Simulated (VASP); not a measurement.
# MgI2: optical spectrum

What does the band structure of MgI2 give for its optical response? The cell is of the CdI2 type, one of the forms listed for this formula. The start is a cell from a database of measured crystal structures.

Method: PBE; plane waves and PAW (I, Mg), in the first sound run; inputs show where later runs differ, in VASP 6.6.1.

The database entry behind the starting cell has ideal inner coordinates that were not refined, so it need not match the best structure at ambient conditions.

**1. The starting structure**

It takes space group P-3m1 (No. 164, trigonal). Conventional cell: a = 4.140 Å, b = 4.140 Å, c = 6.880 Å, α = 90.00°, β = 90.00°, γ = 120.00°. I has 3 Mg at 2.94 Å nearest. Nearest to Mg lie 6 I at 2.94 Å. Farther neighbours and most contacts between anions are not listed.

Structure file:

```xyz
3
Lattice="4.1400 0.0000 0.0000 -2.0700 3.5853 0.0000 0.0000 0.0000 6.8800" Properties=species:S:1:pos:R:3 pbc="T T T"
I     2.0700    1.1951    5.1600
I     0.0000    2.3902    1.7200
Mg    0.0000    0.0000    0.0000
```

**2. Ground state**

The ground state comes first.

Contents of INCAR:

```
SYSTEM = MgI2
PREC = Accurate
ENCUT = 400
EDIFF = 1E-07
NELM = 100
ISMEAR = 0
SIGMA = 0.05
LREAL = .FALSE.
ALGO = Normal
GGA = PE
NBANDS = 14
LORBIT = 11
LWAVE = .FALSE.
LCHARG = .FALSE.
KPAR = 4
```

Contents of POSCAR:

```
MgI2
1.0
    4.1400000000      0.0000000000      0.0000000000
   -2.0700000000      3.5853451717      0.0000000000
    0.0000000000      0.0000000000      6.8800000000
I Mg
2 1
Direct
    0.6666666667      0.3333333333      0.7500000000
    0.3333333333      0.6666666667      0.2500000000
    0.0000000000      0.0000000000      0.0000000000
```

Contents of KPOINTS:

```
Automatic mesh
0
Gamma
6 6 4
0 0 0
```

The projector-augmented-wave data sets are I and Mg (PBE family, release 64).

On the command line:

```sh
$ mpirun -np 4 vasp_std
```

Output:

```text
[banner, memory and clock lines left out]
running    4 mpi-ranks, on    1 nodes
 distrk:  each k-point on    1 cores,    4 groups
 distr:  one band on    1 cores,    1 groups

 POSCAR found type information on POSCAR I Mg
 POSCAR found :  2 types and       3 ions
 LDA part: xc-table for (Slater+PW92), standard interpolation
 POSCAR, INCAR and KPOINTS ok, starting setup
 FFT: planning ... GRIDC
 FFT: planning ... GRID_SOFT
 FFT: planning ... GRID
 WAVECAR not read
 entering main loop
       N       E                     dE             d eps       ncg     rms          rms(c)
DAV:   1     0.679866000025E+02    0.67987E+02   -0.49814E+03   672   0.724E+02
DAV:   2    -0.264485334475E+01   -0.70631E+02   -0.64710E+02   948   0.126E+02
DAV:   3    -0.775168060815E+01   -0.51068E+01   -0.50854E+01   882   0.391E+01
DAV:   4    -0.784060180297E+01   -0.88921E-01   -0.88913E-01   914   0.654E+00
DAV:   5    -0.784154995694E+01   -0.94815E-03   -0.94815E-03   900   0.639E-01    0.401E+00
DAV:   6    -0.770661450034E+01    0.13494E+00   -0.12188E-01   744   0.187E+00    0.273E+00
DAV:   7    -0.768078215044E+01    0.25832E-01   -0.12179E-01   768   0.183E+00    0.760E-01
DAV:   8    -0.767905938766E+01    0.17228E-02   -0.74759E-03   750   0.523E-01    0.285E-01
DAV:   9    -0.767920488641E+01   -0.14550E-03   -0.11598E-03   870   0.214E-01    0.103E-01
DAV:  10    -0.767919137619E+01    0.13510E-04   -0.32730E-05   816   0.421E-02    0.431E-02
DAV:  11    -0.767919513031E+01   -0.37541E-05   -0.11695E-05   810   0.221E-02    0.174E-02
DAV:  12    -0.767919577169E+01   -0.64138E-06   -0.77915E-07   864   0.551E-03    0.920E-03
DAV:  13    -0.767919593116E+01   -0.15947E-06   -0.69685E-08   588   0.171E-03    0.599E-03
DAV:  14    -0.767919634595E+01   -0.41479E-06   -0.32570E-07   744   0.366E-03    0.554E-03
DAV:  15    -0.767919624236E+01    0.10360E-06   -0.11210E-08   612   0.715E-04    0.265E-03
DAV:  16    -0.767919619166E+01    0.50696E-07   -0.98908E-09   408   0.498E-04
   1 F= -.76791962E+01 E0= -.76791962E+01  d E =-.468565E-13
```

It took 6.6 s on 4 MPI ranks of Intel Xeon Platinum 8488C (Sapphire Rapids), shared host; peak memory 0.75 GiB.

The logs omit lines about the potential files and the build; timing stands in the text.

Parts of OUTCAR (step 2):

```text
ion  position               nearest neighbor table
   1  0.667  0.333  0.750-   3 2.94   3 2.94   3 2.94
   2  0.333  0.667  0.250-   3 2.94   3 2.94   3 2.94
   3  0.000  0.000  0.000-   1 2.94   2 2.94   1 2.94   2 2.94   1 2.94   2 2.94

  LATTYP: Found a hexagonal cell.
 ALAT       =     4.1400000000
 C/A-ratio  =     1.6618357488

 Subroutine GETGRP returns: Found 12 space group operations
 (whereof 12 operations were pure point group operations)

The static configuration has the point symmetry D_3d.

 Found     24 irreducible k-points:

   k-points           NKPTS =     24   k-points in BZ     NKDIM =     24   number of bands    NBANDS=     14

   dimension x,y,z NGX =    28 NGY =   28 NGZ =   48
   dimension x,y,z NGXF=    56 NGYF=   56 NGZF=   96

   ENCUT  =  400.0 eV  29.40 Ry    5.42 a.u.   6.75  6.75 11.22*2*pi/ulx,y,z

   NELECT =      16.0000    total number of electrons

 k-points in reciprocal lattice and weights: Automatic mesh
   0.00000000  0.00000000  0.00000000       0.007
   0.16666667 -0.00000000  0.00000000       0.042
   0.33333333  0.00000000  0.00000000       0.042
   0.50000000  0.00000000  0.00000000       0.021
   0.16666667  0.16666667  0.00000000       0.042
   0.33333333  0.16666667  0.00000000       0.083
   0.33333333  0.33333333  0.00000000       0.014
   0.00000000  0.00000000  0.25000000       0.014
   0.16666667 -0.00000000  0.25000000       0.042
[...]
0.33333333  0.16666667  0.50000000       0.083
   0.33333333  0.33333333  0.50000000       0.014

 average (electrostatic) potential at core
       1 -92.2917       2 -92.2917       3 -38.8361

 E-fermi :   2.5913

 k-point     1 :       0.0000    0.0000    0.0000
  band No.  band energies     occupation
    ...
      4       1.9873      2.00000
      5       1.9873      2.00000
      6       2.3318      2.00000
      7       2.3523      2.00000
      8       2.3523      2.00000
      9       5.9774      0.00000
     10       7.2044      0.00000
     11       9.1438      0.00000
     12       9.1438      0.00000
     13       9.7690      0.00000
    ...

 k-point     2 :       0.1667   -0.0000    0.0000
  band No.  band energies     occupation
    ...
      4       0.9915      2.00000
      5       1.4665      2.00000
      6       1.6811      2.00000
      7       2.2325      2.00000
      8       2.2864      2.00000
      9       6.8438      0.00000
     10       7.8137      0.00000
     11       8.5705      0.00000
     12       9.4491      0.00000
     13       9.5339      0.00000
    ...

 k-point     3 :       0.3333    0.0000    0.0000
  band No.  band energies     occupation
    ...
      4      -0.1973      2.00000
      5       0.3607      2.00000
      6       1.2420      2.00000
      7       1.8468      2.00000
      8       2.0635      2.00000
      9       6.4242      0.00000
     10       7.7623      0.00000
     11       8.1610      0.00000
     12       9.3669      0.00000
     13       9.7598      0.00000
    ...

  Total        0.5020224      0.5020224      0.1360395     -0.0000000     -0.0000000      0.0000000
  in kB        7.8761487      7.8761487      2.1343019     -0.0000000     -0.0000000      0.0000000
  external PRESSURE =       5.9621998 kB  Pullay stress =       0.0000000 kB

  energy-cutoff  :      400.00
  volume of cell :      102.12
      direct lattice vectors                 reciprocal lattice vectors
     4.140000000  0.000000000  0.000000000     0.241545894  0.139456587  0.000000000
    -2.070000000  3.585345172  0.000000000     0.000000000  0.278913174  0.000000000
     0.000000000  0.000000000  6.880000000     0.000000000  0.000000000  0.145348837

 POSITION                                       TOTAL-FORCE (eV/Angst)
 -----------------------------------------------------------------------------------
      2.07000      1.19512      5.16000         0.000000     -0.000000      0.255057
     -0.00000      2.39023      1.72000        -0.000000      0.000000     -0.255057
      0.00000      0.00000      0.00000        -0.000000      0.000000     -0.000000
 -----------------------------------------------------------------------------------
    total drift:                                0.000000     -0.000000     -0.000000

  FREE ENERGIE OF THE ION-ELECTRON SYSTEM (eV)
  ---------------------------------------------------
  free  energy   TOTEN  =        -7.6791961917 eV

  energy  without entropy=       -7.6791961917  energy(sigma->0) =       -7.67919619

 total charge
# of ion       s       p       d       tot
------------------------------------------
    1        1.507   2.817   0.013   4.337
    2        1.507   2.817   0.013   4.337
    3        0.138   0.108   0.027   0.272
--------------------------------------------------
tot          3.152   5.743   0.052   8.946

[... 3 further parts left out ...]
```

The gap is read on the k-mesh alone, so it is an upper bound where the band edges lie off the mesh.

Numbers from this step:

```
free energy (TOTEN)            : -7.679 eV
Fermi energy                   : 2.591 eV
pressure                       : 0.5962 GPa
gap on the k-mesh              : 3.474 eV
least direct gap on the k-mesh : 3.625 eV
```

The cell has a gap of 3.47 eV on this mesh. Spin-orbit coupling is left out, which can shift or reorder these edges. Forces of up to 0.26 eV/Å remain in these settings.

**3. Spectrum**

LOPTICS sums the direct transitions; the mesh is finer and NBANDS larger than for the ground state.

INCAR, as its differences from that of step 2:

```diff
@@ -10,4 +10,3 @@
 GGA = PE
-NBANDS = 14
-LORBIT = 11
+NBANDS = 56
 LWAVE = .FALSE.
@@ -15 +14,4 @@
 KPAR = 4
+LOPTICS = .TRUE.
+NEDOS = 2000
+CSHIFT = 0.2
```

POSCAR is that of step 2.

Contents of KPOINTS:

```
Automatic mesh
0
Gamma
9 9 5
0 0 0
```

On the command line:

```sh
$ mpirun -np 4 vasp_std
```

Output:

```text
[... set-up lines as in an earlier step ...]
 entering main loop
       N       E                     dE             d eps       ncg     rms          rms(c)
DAV:   1     0.644276564647E+02    0.64428E+02   -0.37268E+03  5648   0.182E+02
DAV:   2    -0.456795560592E+01   -0.68996E+02   -0.63351E+02  7024   0.534E+01
DAV:   3    -0.780414615338E+01   -0.32362E+01   -0.31957E+01  6904   0.119E+01
DAV:   4    -0.784161898355E+01   -0.37473E-01   -0.37460E-01  6792   0.125E+00
DAV:   5    -0.784243997082E+01   -0.82099E-03   -0.82097E-03  6856   0.188E-01    0.400E+00
DAV:   6    -0.770768744036E+01    0.13475E+00   -0.15172E-02  6472   0.468E-01    0.265E+00
DAV:   7    -0.768148171114E+01    0.26206E-01   -0.34732E-02  6808   0.479E-01    0.768E-01
DAV:   8    -0.768033538962E+01    0.11463E-02   -0.44075E-03  6496   0.159E-01    0.217E-01
DAV:   9    -0.768034731209E+01   -0.11922E-04   -0.40331E-04  6752   0.450E-02    0.369E-02
DAV:  10    -0.768035790008E+01   -0.10588E-04   -0.38140E-05  6840   0.107E-02    0.217E-02
DAV:  11    -0.768035851194E+01   -0.61186E-06   -0.13796E-06  6480   0.272E-03    0.114E-02
DAV:  12    -0.768036016614E+01   -0.16542E-05   -0.17856E-06  6440   0.281E-03    0.266E-03
DAV:  13    -0.768036015382E+01    0.12329E-07   -0.48994E-08  7016   0.452E-04
   1 F= -.76803602E+01 E0= -.76803602E+01  d E =-.551976E-12
 optical routines
 imaginary and real dielectric function
 recalculating local potential from charge density
 direction            1
 direction            2
 direction            3
```

Wall time 29 s (4 MPI ranks); peak memory 1.3 GiB; 1.9 min of CPU time.

Parts of OUTCAR (step 3):

```text
The static configuration has the point symmetry D_3d.

 Found     50 irreducible k-points:

   k-points           NKPTS =     50   k-points in BZ     NKDIM =     50   number of bands    NBANDS=     56

   NELECT =      16.0000    total number of electrons

 E-fermi :   2.5721

 k-point     1 :       0.0000    0.0000    0.0000
  band No.  band energies     occupation
    ...
      4       1.9868      2.00000
      5       1.9868      2.00000
      6       2.3313      2.00000
      7       2.3517      2.00000
      8       2.3517      2.00000
      9       5.9770      0.00000
     10       7.2040      0.00000
     11       9.1436      0.00000
     12       9.1436      0.00000
     13       9.7688      0.00000
    ...

 k-point     2 :       0.1111   -0.0000    0.0000
  band No.  band energies     occupation
    ...
      4       1.4798      2.00000
      5       1.8295      2.00000
      6       1.8841      2.00000
      7       2.2899      2.00000
      8       2.3309      2.00000
      9       6.4851      0.00000
     10       7.6747      0.00000
     11       8.5816      0.00000
     12       9.3175      0.00000
     13       9.9245      0.00000
    ...

  Total        0.4933814      0.4933814      0.1384256      0.0000000      0.0000000      0.0000000
  in kB        7.7405816      7.7405816      2.1717373      0.0000000      0.0000000      0.0000000
  external PRESSURE =       5.8843002 kB  Pullay stress =       0.0000000 kB

 POSITION                                       TOTAL-FORCE (eV/Angst)
 -----------------------------------------------------------------------------------
      2.07000      1.19512      5.16000         0.000000      0.000000      0.254577
     -0.00000      2.39023      1.72000        -0.000000      0.000000     -0.254577
      0.00000      0.00000      0.00000         0.000000      0.000000      0.000000
 -----------------------------------------------------------------------------------
    total drift:                                0.000000     -0.000000     -0.000000

  FREE ENERGIE OF THE ION-ELECTRON SYSTEM (eV)
  ---------------------------------------------------
  free  energy   TOTEN  =        -7.6803601538 eV

  energy  without entropy=       -7.6803601538  energy(sigma->0) =       -7.68036015

 plasma frequency squared (from intraband transitions) (eV^2)
  --------------------------------------------------------------------------------------
       0.000       0.000       0.000
       0.000       0.000       0.000
       0.000       0.000       0.000

[... 6 parts as in an earlier step ...]

[... 6 further parts left out ...]
```

These are independent-particle spectra without excitons or local fields, and fine structure depends on the mesh and on CSHIFT.

Numbers from this step:

| Property | Result |
| --- | --- |
| free energy (TOTEN) | -7.680 eV |
| Fermi energy | 2.572 eV |
| pressure | 0.5884 GPa |
| gap on the k-mesh | 3.450 eV |

Absorption under the direct gap is the tail of the CSHIFT broadening, and fine structure depends on the mesh. The imaginary dielectric function by photon energy; read off at these points:

```tsv
photon energy (eV)	xx	zz
0.00	0	0
0.50	0.0208	0.0194
1.00	0.0438	0.0408
1.50	0.0717	0.0665
2.00	0.109	0.101
2.50	0.166	0.152
3.00	0.271	0.245
3.50	0.595	0.518
4.00	1.51	1.32
4.50	3.77	3.42
5.00	6.88	4.59
5.50	7.80	5.26
6.00	7.43	9.98
6.17	8.11	10.4
6.43	8.69	9.99
6.50	8.67	9.85
7.00	8.33	8.67
7.50	7.74	8.45
8.00	5.83	6.45
8.50	3.95	3.88
9.00	3.01	2.80
9.50	2.67	2.44
10.00	2.26	2.03
10.50	1.78	1.62
11.00	1.53	1.43
11.50	1.29	1.39
12.00	1.06	1.17
12.50	0.916	0.894
13.00	0.816	0.868
13.50	0.656	0.812
14.00	0.616	0.634
14.50	0.567	0.596
15.00	0.564	0.540
15.50	0.497	0.441
16.00	0.431	0.418
16.50	0.390	0.416
17.00	0.352	0.352
17.50	0.334	0.301
18.00	0.273	0.294
18.50	0.279	0.281
19.00	0.222	0.224
19.50	0.192	0.203
20.00	0.174	0.182
20.50	0.175	0.168
21.00	0.158	0.171
21.50	0.150	0.140
22.00	0.130	0.116
22.50	0.112	0.109
23.00	0.107	0.106
23.50	0.0866	0.0824
24.00	0.0751	0.0701
24.50	0.0705	0.0645
```

Table of real dielectric function by photon energy:

```tsv
photon energy (eV)	xx	zz
0	4.97	4.86
1	5.07	4.96
2	5.43	5.30
3	6.29	6.08
4	8.36	8.15
5	8.01	7.22
6	4.51	6.76
7	0.896	0.287
8	-2.59	-3.07
9	-1.94	-2.18
10	-1.60	-1.49
11	-1.22	-1.01
12	-0.857	-0.856
13	-0.598	-0.477
14	-0.322	-0.380
15	-0.148	-0.223
16	-0.0456	-0.0301
17	0.0615	0.0233
18	0.159	0.164
19	0.209	0.223
20	0.318	0.303
21	0.377	0.369
22	0.415	0.417
23	0.469	0.466
24	0.514	0.511
```

(Continued in part 2 of 3.)

[Lines on the potential files, build, host, timing and source positions are cut from VASP's logs without a mark.]

[Logs are printed without paths, hosts, clocks, repeated set-up lines and the standing remarks that a program may print on its own settings, such as how far it seeks lower states.]

[Hosts, paths, dates, database ids (printed as entryN), source tags and the programs' standing remarks are cut or masked in the printed files.]
